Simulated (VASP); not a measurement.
```
HfN
1.0
    0.00000     2.26717     2.33518
    2.33518     0.00000     2.33518
    2.33518     2.26717     0.00000
Hf N
1 1
Direct
  0.00000   0.00000   0.00000
  0.50000   0.50000   0.50000
```

Computed with PBE GGA, VASP's PBE PAW potentials (set 64) (plane waves; VASP). Numerical set-up: 600 eV cut-off, 14×14×14 Γ-centred mesh, first-order Methfessel-Paxton smearing of 0.10 eV, potentials Hf_pv N.

Task: Give the stress tensor in GPa (positive for a compressed cell).

Result: 
```
-17.10    0.00    0.00
  0.00   -6.78    0.00
  0.00    0.00  -17.10
```
The pressure is its mean diagonal, -13.66 GPa.

The compound is HfN in the rock salt structure. This cell was strained or had an atom moved on purpose. The electron count is odd and the run is not spin-polarised, which forces a metal.
